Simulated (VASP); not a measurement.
The system is VSe.

```
V Se
1.0
     0.00000    3.02652    3.02652
     3.02652    0.00000    3.02652
     3.02652    3.02652    0.00000
V Se
1 1
Direct
  0.00000 0.00000 0.00000
  0.25000 0.25000 0.25000
```

The cell comes from a database or a generator and needn't be the stable form of this composition.

Base run:

```yaml
Program: VASP 6.6.1
Functional: LDA
Potentials_or_basis: VASP PAW LDA potentials, release 64 (V_sv, Se)
Cutoff: 520 eV
k_mesh: 5 × 5 × 5
Occupations: gaussian, width 0.05 eV
Spin: collinear spin, ferromagnetic start
Starting_moments: "[2.0, 0.0] μB"
Hubbard_terms: V d U = 7 eV
```

Its results: band gap on the k mesh none (metal or under the smearing width); pressure -5.4 GPa; net moment 3.00 μB per cell; site moments V +2.75; Se -0.13 μB.

Problem. The run is repeated on the same cell with these changes: hubbard terms from V d U = 7 eV to V d U = 4 eV; further incar settings from ALGO = Normal; EDIFF = 1e-07 to ALGO = Fast; EDIFF = 1e-06; NBANDS = 20. What comes out?

Solution. Band gap on the k mesh none (metal or under the smearing width); pressure -7.3 GPa; net moment 3.00 μB per cell; site moments V +2.72; Se -0.13 μB.

Of two timed runs behind this (LDA+U single point; inputs of 2 atoms), the shorter took 17 s of wall time and the longer 22 s, on one MPI rank of Intel Xeon Platinum 8375C (Ice Lake). Launch command: `mpirun -np 1 vasp_std > vasp.out`. The hosts were shared, so the times are rough.
